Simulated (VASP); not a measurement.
# SrSnI (P1) in VASP: single point with PBE

Aim: the single point of SrSnI with PBE.

Everything below comes from runs of VASP 6.6.1. Logs are shortened: lines on timing, memory, paths and dates and some standing lists are left out, and cuts for length are marked.

## (1) Starting point

The typed cell holds 6 atoms: a = 4.710 Å, b = 4.708 Å, c = 9.122 Å, α = 89.10°, β = 89.52°, γ = 90.01°.

The cell was built by a generator and needn't be a form met in nature.

## (2) Single point, PBE

INCAR

```
SYSTEM = SrSnI
PREC = Accurate
ENCUT = 520
EDIFF = 1E-6
ISMEAR = -1
SIGMA = 0.1
LREAL = .FALSE.
LASPH = .TRUE.
NELM = 100
ALGO = Fast
ISIF = 2
LWAVE = .FALSE.
LCHARG = .FALSE.
GGA = PE
NBANDS = 40
```

KPOINTS

```
Automatic mesh
0
Gamma
  4 4 2
  0 0.5 0.5
```

POSCAR

```
SrSnI
1.0
    4.7101280000     -0.0004210000      0.0196680000
   -0.0004210000      4.7074830000      0.0368480000
    0.0380220000      0.0712350000      9.1218520000
Sr Sn I
2 2 2
Direct
    0.9574840000      0.4861820000      0.1968950000
    0.4969910000      0.9583670000      0.7914610000
    0.9893520000      0.9746410000      0.0053600000
    0.5012190000      0.5065730000      0.0115910000
    0.0684010000      0.5470910000      0.6813470000
    0.4937360000      0.9934080000      0.2798770000
```

Potentials or basis: VASP PAW PBE potentials, release 64 (Sr_sv, Sn_d, I).

Started as:

```sh
$ cat potpaw_PBE.64/Sr_sv/POTCAR potpaw_PBE.64/Sn_d/POTCAR potpaw_PBE.64/I/POTCAR > POTCAR
$ mpirun -np 1 vasp_std > vasp.out
```

OUTCAR:

```text
SYSTEM = SrSnI
   PREC = Accurate
   ENCUT = 520
   EDIFF = 1E-6
   ISMEAR = -1
   LREAL = .FALSE.
   LASPH = .TRUE.
   NELM = 100
   ISIF = 2
   GGA = PE

 ion  position               nearest neighbor table
   1  0.957  0.486  0.197-   4 2.75   3 2.87   3 3.00   4 3.06   6 3.26   6 3.33   6 3.51   6 3.57
                             2 4.82   2 4.97   2 5.00
   2  0.497  0.958  0.791-   4 2.90   5 2.99   3 3.04   3 3.08   4 3.29   5 3.47   5 3.57   5 3.97
                             1 4.82   1 4.97   1 5.00
   3  0.989  0.975  0.005-   1 2.87   1 3.00   2 3.04   2 3.08   4 3.18   4 3.27   4 3.40   6 3.41
                             6 3.47   4 3.48   5 3.62
   4  0.501  0.507  0.012-   1 2.75   2 2.90   1 3.06   3 3.18   3 3.27   2 3.29   6 3.38   3 3.40
                             6 3.41   3 3.48   5 3.65
   5  0.068  0.547  0.681-   2 2.99   2 3.47   2 3.57   3 3.62   4 3.65   2 3.97
   6  0.494  0.993  0.280-   1 3.26   1 3.33   4 3.38   3 3.41   4 3.41   3 3.47   1 3.51   1 3.57

  LATTYP: Found a triclinic cell.
 ALAT       =    10.1996848511
 B/A-ratio  =     0.4615463419
 C/A-ratio  =     0.4617955507
 COS(alpha) =     0.0001461229
 COS(beta)  =     0.0075289405
 COS(gamma) =     0.4475626874

  Lattice vectors:

 A1 = (   0.0384430000,  -4.6362480000,   9.0850040000)
 A2 = (   0.0004210000,  -4.7074830000,  -0.0368480000)
 A3 = (   4.7101280000,  -0.0004210000,   0.0196680000)

Analysis of symmetry for initial positions (statically):
=====================================================================
 Subroutine PRICEL returns:
 Original cell was already a primitive cell.

 Routine SETGRP: Setting up the symmetry group for a
 triclinic supercell.

 Subroutine GETGRP returns: Found  1 space group operations
 (whereof  1 operations were pure point group operations)
 out of a pool of  2 trial point group operations.

The static configuration has the point symmetry C_1 .

Analysis of symmetry for dynamics (positions and initial velocities):
=====================================================================
 Subroutine PRICEL returns:
 Original cell was already a primitive cell.

 Routine SETGRP: Setting up the symmetry group for a
 triclinic supercell.

 Subroutine GETGRP returns: Found  1 space group operations
 (whereof  1 operations were pure point group operations)
 out of a pool of  2 trial point group operations.

The dynamic configuration has the point symmetry C_1 .

 Subroutine INISYM returns: Found  1 space group operations
 (whereof  1 operations are pure point group operations),
 and found     1 'primitive' translations

----------------------------------------------------------------------------------------

                                     Primitive cell

  volume of cell :     202.2415

  direct lattice vectors                    reciprocal lattice vectors
     4.710128000 -0.000421000  0.019668000     0.212312154  0.000025916 -0.000885169
    -0.000421000  4.707483000  0.036848000     0.000025916  0.212440734 -0.001659115
     0.038022000  0.071235000  9.121852000    -0.000457880 -0.000858217  0.109635471

  length of vectors
     4.710169082  4.707627231  9.122209382     0.212314001  0.212447215  0.109639787

  position of ions in fractional coordinates (direct lattice)
     0.957484000  0.486182000  0.196895000
     0.496991000  0.958367000  0.791461000
     0.989352000  0.974641000  0.005360000
     0.501219000  0.506573000  0.011591000
     0.068401000  0.547091000  0.681347000
     0.493736000  0.993408000  0.279877000

  ion indices of the primitive-cell ions
   primitive index   ion index
                 1           1
                 2           2
                 3           3
                 4           4
                 5           5
                 6           6

----------------------------------------------------------------------------------------

 KPOINTS: Automatic mesh

Automatic generation of k-mesh.
 Grid dimensions read from file:
 generate k-points for:    4    4    2

 Generating k-lattice:

  Cartesian coordinates                     Fractional coordinates (reciprocal lattice)
     0.053078038  0.000006479 -0.000221292     0.250000000 -0.000000000  0.000000000
     0.000006479  0.053110184 -0.000414779    -0.000000000  0.250000000  0.000000000
    -0.000228940 -0.000429108  0.054817736     0.000000000 -0.000000000  0.500000000

  Length of vectors
     0.053078500  0.053111804  0.054819893

  Shift w.r.t. Gamma in fractional coordinates (k-lattice)
     0.000000000  0.500000000  0.500000000

 Subroutine IBZKPT returns following result:
 ===========================================

 Found     16 irreducible k-points:

 Following reciprocal coordinates:
            Coordinates               Weight
 -0.000000  0.125000  0.250000      2.000000
  0.250000  0.125000  0.250000      2.000000
  0.500000  0.125000  0.250000      2.000000
 -0.250000  0.125000  0.250000      2.000000
 -0.000000  0.375000  0.250000      2.000000
  0.250000  0.375000  0.250000      2.000000
[... 8 lines left out ...]
  0.500000 -0.125000  0.250000      2.000000
 -0.250000 -0.125000  0.250000      2.000000
   k-points           NKPTS =     16   k-points in BZ     NKDIM =     16   number of bands    NBANDS=     40
   number of dos      NEDOS =    301   number of ions     NIONS =      6
   total plane-waves  NPLWV =  90720
   dimension x,y,z NGX =    36 NGY =   36 NGZ =   70
   dimension x,y,z NGXF=    72 NGYF=   72 NGZF=  140
   ions per type =               2   2   2
   NGX,Y,Z   is equivalent  to a cutoff of  12.71, 12.71, 12.76 a.u.
   NGXF,Y,Z  is equivalent  to a cutoff of  25.41, 25.43, 25.51 a.u.
 SYSTEM =  SrSnI
   PREC   = accura    normal or accurate (medium, high low for compatibility)
   ISTART =      0    job   : 0-new  1-cont  2-samecut
   ICHARG =      2    charge: 1-file 2-atom 10-const
   ISPIN  =      1    spin polarized calculation?
   LNONCOLLINEAR =      F non collinear calculations
   LSORBIT =      F    spin-orbit coupling
   LASPH  =      T    aspherical Exc in radial PAW
   ENCUT  =  520.0 eV  38.22 Ry    6.18 a.u.   8.76  8.75 16.96*2*pi/ulx,y,z
   NELM   =    100;   NELMIN=  2; NELMDL= -5     # of ELM steps
   EDIFF  = 0.1E-05   stopping-criterion for ELM
   LREAL  =      F    real-space projection
   EDIFFG = 0.1E-04   stopping-criterion for IOM
   NSW    =      0    number of steps for IOM
   IBRION =     -1    ionic relax: 0-MD 1-quasi-New 2-CG
   NFREE  =      0    steps in history (QN), initial steepest desc. (CG)
   ISIF   =      2    stress and relaxation
   ISYM   =      2    0-nonsym 1-usesym 2-fastsym
   POTIM  = 0.5000    time-step for ionic-motion
   TEBEG  =    0.0;   TEEND  =   0.0 temperature during run
   PSTRESS=    0.0 pullay stress
   NELECT =      62.0000    total number of electrons
   NUPDOWN=      -1.0000    fix difference up-down
   EMIN   =  10.00;   EMAX   =-10.00  energy-range for DOS
   EFERMI =   0.00;   METHOD = LEGACY
   ISMEAR =    -1;   SIGMA  =   0.10  broadening in eV -4-tet -1-fermi 0-gaus
   EFERMI_NEDOS =   21; number of points for ismear=-14 and -15
   IALGO  =     68    algorithm
   IMIX   =      4    mixing-type and parameters
     AMIX     =   0.40;   BMIX     =  1.00
     AMIX_MAG =   1.60;   BMIX_MAG =  1.00
  volume/ion in A,a.u.               =      33.71       227.47
  Fermi-wavevector in a.u.,A,eV,Ry     =   1.103863  2.085999 16.578890  1.218514
  Thomas-Fermi vector in A             =   2.240328
   LORBIT       =      0    0 simple, 1 ext, 2 COOP (PROOUT), +10 PAW based schemes
   GGA     = PE    functional components
   LHFCALC =     F    Hartree Fock is set to
   AEXX    =    0.0000 exact exchange contribution
   IVDW    =     0    specifies the selected vdW correction
   LEPSILON=     F    determine dielectric tensor
   LRPA    =     F    only Hartree local field effects (RPA)
 non-spin polarized calculation
 RMM-DIIS sequential band-by-band and
  energy-cutoff  :      520.00
  volume of cell :      202.24
 maximum number of plane-waves:      5469
   NGX = 17   NGY = 17   NGZ = 33

 number of electron      62.0000006 magnetization

 Free energy of the ion-electron system (eV)
  ---------------------------------------------------
  ext. energy  EPLUGINS =         0.00000000
  ---------------------------------------------------
  free energy    TOTEN  =       -15.42913499 eV

  energy without entropy =      -15.24714591  energy(sigma->0) =      -15.33814045

 E-fermi :   5.1941     XC(G=0):  -8.7984

 val. band max:        5.1577813784   @ k =  -0.0000   0.3750   0.2500
 cond. band min:       5.2018036326   @ k =   0.5000   0.3750   0.2500
 fundamental gap:      0.0440222543
 Fermi energy:         5.1940806149

 k-point     1 :      -0.0000    0.1250    0.2500
  band No.  band energies     occupation
      1     -30.4489      2.00000
      2     -30.3847      2.00000
      3     -16.3016      2.00000
      4     -16.2715      2.00000
      5     -16.2282      2.00000
      6     -16.2018      2.00000
[... 32 lines left out ...]
     39       8.3984      0.00000
     40       8.7161      0.00000

 k-point     2 :       0.2500    0.1250    0.2500
  band No.  band energies     occupation
      1     -30.4480      2.00000
      2     -30.3837      2.00000
      3     -16.2876      2.00000
      4     -16.2541      2.00000
      5     -16.2190      2.00000
      6     -16.1802      2.00000
[... 32 lines left out ...]
     39       8.6874      0.00000
     40       9.1481      0.00000

 k-point     3 :       0.5000    0.1250    0.2500
  band No.  band energies     occupation
      1     -30.4471      2.00000
      2     -30.3827      2.00000
      3     -16.2732      2.00000
      4     -16.2388      2.00000
      5     -16.1893      2.00000
      6     -16.1728      2.00000
[... 32 lines left out ...]
     39       9.2822      0.00000
     40       9.4233      0.00000

 k-point     4 :      -0.2500    0.1250    0.2500
  band No.  band energies     occupation
      1     -30.4480      2.00000
      2     -30.3837      2.00000
      3     -16.2890      2.00000
      4     -16.2577      2.00000
      5     -16.2050      2.00000
      6     -16.1895      2.00000
[... 32 lines left out ...]
     39       8.7574      0.00000
     40       9.2766      0.00000
[... 428 lines left out ...]
     39       8.7502      0.00000
     40       9.1128      0.00000

 k-point    15 :       0.5000   -0.1250    0.2500
  band No.  band energies     occupation
      1     -30.4471      2.00000
      2     -30.3827      2.00000
      3     -16.2732      2.00000
      4     -16.2388      2.00000
      5     -16.1893      2.00000
      6     -16.1728      2.00000
[... 32 lines left out ...]
     39       9.1829      0.00000
     40       9.4775      0.00000

 k-point    16 :      -0.2500   -0.1250    0.2500
  band No.  band energies     occupation
      1     -30.4480      2.00000
      2     -30.3837      2.00000
      3     -16.2876      2.00000
      4     -16.2541      2.00000
      5     -16.2190      2.00000
      6     -16.1802      2.00000
[... 32 lines left out ...]
     39       8.9269      0.00000
     40       9.1104      0.00000

------------------------ aborting loop because EDIFF is reached ----------------------------------------

  FORCE on cell =-STRESS in cart. coord.  units (eV):
  Direction    XX          YY          ZZ          XY          YZ          ZX
  --------------------------------------------------------------------------------------
  -------------------------------------------------------------------------------------
  Total       10.2307318     10.0447841     18.3100112      1.4956643     -2.1713657      2.9720598
  in kB       81.0488586     79.5757631    145.0537008     11.8487991    -17.2017716     23.5449483
  external PRESSURE =     101.8927742 kB  Pullay stress =       0.0000000 kB

 VOLUME and BASIS-vectors are now :
 -----------------------------------------------------------------------------
  energy-cutoff  :      520.00
  volume of cell :      202.24
      direct lattice vectors                 reciprocal lattice vectors
     4.710128000 -0.000421000  0.019668000     0.212312154  0.000025916 -0.000885169
    -0.000421000  4.707483000  0.036848000     0.000025916  0.212440734 -0.001659115
     0.038022000  0.071235000  9.121852000    -0.000457880 -0.000858217  0.109635471

 POSITION                                       TOTAL-FORCE (eV/Angst)
 -----------------------------------------------------------------------------------
      4.51715      2.30232      1.83279         1.506812     -0.529166      4.251001
      2.37058      4.56767      7.26468         0.652502      1.689891     -2.636282
      4.65977      4.58807      0.10427         0.292599      0.489021     -1.004669
      2.36103      2.38530      0.13426        -1.405032     -0.709622     -1.298111
      0.34785      2.62393      6.23665        -0.832113     -0.840594     -0.998994
      2.33578      4.69618      2.59931        -0.214768     -0.099529      1.687055
 -----------------------------------------------------------------------------------
    total drift:                                0.000477      0.000138     -0.001587

  FREE ENERGIE OF THE ION-ELECTRON SYSTEM (eV)
  ---------------------------------------------------
  free  energy   TOTEN  =       -15.4291349898 eV

  energy  without entropy=      -15.2471459146  energy(sigma->0) =      -15.33814045
```

It took 5.7 min on 1 thread of Intel Xeon Platinum 8259CL at 2.50GHz (Skylake/Cascade Lake), shared host; peak memory 0.36 GiB.

What came out:

```
Free energy            : -15.4291 eV
Pressure               : 10.2 GPa
Largest force          : 4.541 eV/Å
Band gap on the k mesh : none (metal or under the smearing width)
```

Forces in eV/Å, atoms in the order of the input:
```
Sr   1.507 -0.529  4.251
Sr   0.653  1.690 -2.636
Sn   0.293  0.489 -1.005
Sn  -1.405 -0.710 -1.298
I   -0.832 -0.841 -0.999
I   -0.215 -0.100  1.687
```

Stress tensor (GPa, compression positive):
```
 8.10  1.18  2.35
 1.18  7.96 -1.72
 2.35 -1.72 14.51
```

Caveat: forces of over 1 eV/Å show positions far from the minimum, so gaps and moduli don't describe the material at rest.
